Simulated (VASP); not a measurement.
All values below come from optB86b-vdW, VASP's PBE PAW potentials (set 64) (plane waves; VASP 6.6.1).

A VASP calculation is set up with these files.

POSCAR:
```
Sn
1
    0.0000000000     3.3275205449     3.3275205449
    3.3275205449     0.0000000000     3.3275205449
    3.3275205449     3.3275205449     0.0000000000
Sn
2
Direct
  0.0000000000   0.0000000000   0.0000000000
  0.2500000000   0.2500000000   0.2500000000
```

### KPOINTS
```
Automatic mesh
0
Gamma
10 10 10
0 0 0
```

### INCAR
```
AGGAC=0.0
ALGO=Normal
EDIFF=1E-7
ENCUT=520
GGA=MK
ISIF=2
ISMEAR=1
LASPH=T
LCHARG=F
LMAXMIX=4
LREAL=F
LUSE_VDW=T
LWAVE=F
NELM=100
PARAM1=0.1234
PARAM2=1.0
PREC=Accurate
SIGMA=0.1
SYSTEM=Sn
```

POTCAR, in this order: Sn_d (PBE.64 set). Program: vasp_std.

Output of the run:

File OUTCAR:
```
 ion  position               nearest neighbor table
   1  0.000  0.000  0.000-   2 2.88   2 2.88   2 2.88   2 2.88
   2  0.250  0.250  0.250-   1 2.88   1 2.88   1 2.88   1 2.88
  LATTYP: Found a face centered cubic cell.
 ALAT       =     6.6550410898
 Subroutine PRICEL returns:
 Original cell was already a primitive cell.
 Subroutine GETGRP returns: Found 48 space group operations
The static configuration has the point symmetry T_d .
 The point group associated with its full space group is O_h .
The dynamic configuration has the point symmetry T_d .
 Subroutine INISYM returns: Found 48 space group operations
 Subroutine IBZKPT returns following result:
 Found     47 irreducible k-points:

 Following reciprocal coordinates:
            Coordinates               Weight
  0.000000  0.000000  0.000000      1.000000
  0.100000  0.000000  0.000000      8.000000
  0.200000  0.000000  0.000000      8.000000
  0.300000  0.000000  0.000000      8.000000
  0.400000  0.000000  0.000000      8.000000
  0.500000  0.000000  0.000000      4.000000
  0.100000  0.100000  0.000000      6.000000
  0.200000  0.100000  0.000000     24.000000
  0.300000  0.100000  0.000000     24.000000
  0.400000  0.100000  0.000000     24.000000
  0.500000  0.100000  0.000000     24.000000
 -0.400000  0.100000  0.000000     24.000000
 -0.300000  0.100000  0.000000     24.000000
 -0.200000  0.100000  0.000000     24.000000
 -0.100000  0.100000  0.000000     12.000000
  0.200000  0.200000  0.000000      6.000000
  0.300000  0.200000  0.000000     24.000000
  0.400000  0.200000  0.000000     24.000000
  0.500000  0.200000  0.000000     24.000000
 -0.400000  0.200000  0.000000     24.000000
 -0.300000  0.200000  0.000000     24.000000
 -0.200000  0.200000  0.000000     12.000000
  0.300000  0.300000  0.000000      6.000000
  0.400000  0.300000  0.000000     24.000000
  0.500000  0.300000  0.000000     24.000000
 -0.400000  0.300000  0.000000     24.000000
 -0.300000  0.300000  0.000000     12.000000
  0.400000  0.400000  0.000000      6.000000
  0.500000  0.400000  0.000000     24.000000
 -0.400000  0.400000  0.000000     12.000000
  0.500000  0.500000  0.000000      3.000000
  0.300000  0.200000  0.100000     24.000000
  0.400000  0.200000  0.100000     48.000000
  0.500000  0.200000  0.100000     48.000000
 -0.400000  0.200000  0.100000     24.000000
  0.400000  0.300000  0.100000     24.000000
  0.500000  0.300000  0.100000     48.000000
 -0.400000  0.300000  0.100000     48.000000
 -0.300000  0.300000  0.100000     48.000000
 -0.200000  0.300000  0.100000     24.000000
   k-points           NKPTS =     47   k-points in BZ     NKDIM =     47   number of bands    NBANDS=     18
   number of dos      NEDOS =    301   number of ions     NIONS =      2
   total plane-waves  NPLWV =  46656
   dimension x,y,z NGX =    36 NGY =   36 NGZ =   36
   dimension x,y,z NGXF=    72 NGYF=   72 NGZF=   72
   ions per type =               2
   PREC   = accura    normal or accurate (medium, high low for compatibility)
   ISTART =      0    job   : 0-new  1-cont  2-samecut
   ICHARG =      2    charge: 1-file 2-atom 10-const
   ISPIN  =      1    spin polarized calculation?
   LNONCOLLINEAR =      F non collinear calculations
   LSORBIT =      F    spin-orbit coupling
   INIWAV =      1    electr: 0-lowe 1-rand  2-diag
   ENCUT  =  520.0 eV  38.22 Ry    6.18 a.u.   8.75  8.75  8.75*2*pi/ulx,y,z
   NELM   =    100;   NELMIN=  2; NELMDL= -5     # of ELM steps
   EDIFF  = 0.1E-06   stopping-criterion for ELM
   LREAL  =      F    real-space projection
   NLSPLINE    = F    spline interpolate recip. space projectors
...
```

File OSZICAR:
```
       N       E                     dE             d eps       ncg     rms          rms(c)
DAV:   1     0.212841502683E+03    0.21284E+03   -0.14984E+04  1692   0.218E+03
DAV:   2     0.183803860491E+02   -0.19446E+03   -0.19235E+03  1702   0.436E+02
DAV:   3    -0.740092485476E+00   -0.19120E+02   -0.18964E+02  1928   0.146E+02
DAV:   4    -0.137113919120E+01   -0.63105E+00   -0.62925E+00  1878   0.287E+01
DAV:   5    -0.139742488026E+01   -0.26286E-01   -0.26284E-01  2302   0.541E+00    0.276E+00
DAV:   6    -0.135874952225E+01    0.38675E-01   -0.30910E-02  2000   0.242E+00    0.160E+00
DAV:   7    -0.133890898509E+01    0.19841E-01   -0.49393E-02  1754   0.245E+00    0.163E-01
DAV:   8    -0.134015773269E+01   -0.12487E-02   -0.47550E-03  1806   0.897E-01    0.589E-02
DAV:   9    -0.134048713843E+01   -0.32941E-03   -0.43395E-04  2104   0.143E-01    0.164E-02
DAV:  10    -0.134049181118E+01   -0.46727E-05   -0.28266E-05  1982   0.626E-02    0.458E-03
DAV:  11    -0.134049533950E+01   -0.35283E-05   -0.64963E-06  1720   0.160E-02    0.172E-03
DAV:  12    -0.134049552775E+01   -0.18825E-06   -0.14862E-07  1512   0.338E-03    0.668E-04
DAV:  13    -0.134049550955E+01    0.18201E-07   -0.47272E-08  1286   0.218E-03
   1 F= -.13404955E+01 E0= -.13403220E+01  d E =-.520582E-03
```

### OUTCAR
```
------------------------ aborting loop because EDIFF is reached ----------------------------------------
  FORCE on cell =-STRESS in cart. coord.  units (eV):
  Direction    XX          YY          ZZ          XY          YZ          ZX
  --------------------------------------------------------------------------------------
  Total       -0.4879098     -0.4879098     -0.4879098     -0.0000000      0.0000000      0.0000000
  in kB      -10.6085957    -10.6085957    -10.6085957     -0.0000000      0.0000000      0.0000000
  external PRESSURE =     -10.6085957 kB  Pullay stress =       0.0000000 kB
  volume of cell :       73.69
      direct lattice vectors                 reciprocal lattice vectors
     0.000000000  3.327520545  3.327520545    -0.150262032  0.150262032  0.150262032
     3.327520545  0.000000000  3.327520545     0.150262032 -0.150262032  0.150262032
     3.327520545  3.327520545  0.000000000     0.150262032  0.150262032 -0.150262032
 POSITION                                       TOTAL-FORCE (eV/Angst)
 -----------------------------------------------------------------------------------
      0.00000      0.00000      0.00000        -0.000000     -0.000000     -0.000000
      1.66376      1.66376      1.66376         0.000000      0.000000      0.000000
 -----------------------------------------------------------------------------------
    total drift:                                0.000000      0.000000      0.000000
  FREE ENERGIE OF THE ION-ELECTRON SYSTEM (eV)
  ---------------------------------------------------
  free  energy   TOTEN  =        -1.3404955095 eV

  energy  without entropy=       -1.3399749271  energy(sigma->0) =       -1.34032198
```
(Selected blocks of OUTCAR.)

The compound is Sn in the diamond structure, grey tin, stable below 13 °C. This cell is one point of a volume scan, at 1.03 of the reference volume.
